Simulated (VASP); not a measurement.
Set up this calculation in VASP 6.6.1, as the native input.

* Task: single point
* Functional: PBEsol
* Potentials or basis: VASP PAW PBE potentials, release 64 (B, N, Ti_sv)
* Cutoff: 520 eV
* k mesh: 1 × 1 × 1
* Occupations: fermi-dirac, width 0.02 eV
* Spin: collinear spin, typed start
* Dipole correction: no
* Further INCAR settings: LREAL = Auto; ALGO = Fast; EDIFF = 1e-06; NBANDS = 96

The structure of TiB16N16 lies in POSCAR:

```
TiB16N16
1.0
   10.0400000000      0.0000000000      0.0000000000
   -5.0200000000      8.6948950000      0.0000000000
    0.0000000000      0.0000000000     12.0000000000
B N Ti
16 16 1
Direct
    0.0024318636      0.0029475917      0.0863353333
    0.0044961306      0.2549721417      0.0844940833
    0.0024310914      0.5049556090      0.0859995000
    0.0018703350      0.7536655704      0.0858266667
    0.2517102024      0.0035126359      0.0858012500
    0.2523779427      0.2538977181      0.0829065000
    0.2523785499      0.5039467412      0.0828916667
    0.2517026830      0.7536667205      0.0858440833
    0.5004254860      0.0029497769      0.0863570833
    0.5014251734      0.2538987532      0.0828961667
    0.5017653476      0.5036225279      0.0819129167
    0.5014357024      0.7530080582      0.0833110833
    0.7504173745      0.0009158247      0.0850226667
    0.7503858945      0.2549821476      0.0844636667
    0.7514775745      0.5039507665      0.0828655833
    0.7514819904      0.7530084032      0.0832962500
    0.1684637031      0.0869070874      0.0852593333
    0.1702539110      0.3378610092      0.0812285833
    0.1684548108      0.5870237651      0.0851372500
    0.1684280735      0.8369485773      0.0862900833
    0.4183536854      0.0869069724      0.0852642500
    0.4184740303      0.3370424830      0.0821899167
    0.4184749233      0.5869114003      0.0823703333
    0.4183477332      0.8369171796      0.0855145000
    0.6686093707      0.0870528051      0.0863595000
    0.6675121441      0.3378627344      0.0811929167
    0.6683442347      0.5869119754      0.0823535833
    0.6675282352      0.8351489006      0.0819350833
    0.9183522814      0.0870465946      0.0863431667
    0.9183343476      0.3367653088      0.0859161667
    0.9184760373      0.5870231900      0.0851125833
    0.9184767583      0.8369140743      0.0854880000
    0.8356410174      0.1714852221      0.2459860000
```

The cell was built by a generator and needn't be a form met in nature.

The input as run:

INCAR

```
SYSTEM = TiB16N16
  ALGO = Fast
  EDIFF = 1E-6
  ENCUT = 520
  GGA = PS
  ISIF = 2
  ISMEAR = -1
  ISPIN = 2
  LASPH = .True.
  LCHARG = .True.
  LELF = .True.
  LMAXMIX = 4
  LORBIT = 11
  LREAL = Auto
  LVHAR = .True.
  LWAVE = .False.
  MAGMOM = 0 0 0 0 0 0 0 0 0 0 0 0 0 0 0 0 0 0 0 0 0 0 0 0 0 0 0 0 0 0 0 0 1.79
  NBANDS = 96
  NELM = 150
  PREC = Accurate
  SIGMA = 0.02
```

KPOINTS

```
k-points
0
Gamma
  1 1 1
  0 0 0
```

Potentials or basis: VASP PAW PBE potentials, release 64 (B, N, Ti_sv).

Launch:

```sh
$ cat potpaw_PBE.64/B/POTCAR potpaw_PBE.64/N/POTCAR potpaw_PBE.64/Ti_sv/POTCAR > POTCAR
$ mpirun -np 1 vasp_gam > vasp.out
```

Results of the run:

| Item | Value |
| --- | --- |
| Largest force | 0.265 eV/Å |
| Band gap on the k mesh | 0.49 eV, direct |
| Net moment | 2.00 μB per cell |
| Site moments | B +0.00, +0.05; N +0.00, +0.01, -0.00, -0.01; Ti +1.78 μB |
| Valence electrons inside the program's atomic spheres | B 2.15, 2.17, 2.16; N 4.00, 4.01, 3.98; Ti 10.22 |

Caveat: the PAW data sets were made with another functional, which shifts forces and pressure a little.

It took 10 min on 1 thread of Intel(R) Xeon(R) Platinum 8488C (Sapphire Rapids), with other jobs on the host, peak memory 1.5 GiB.
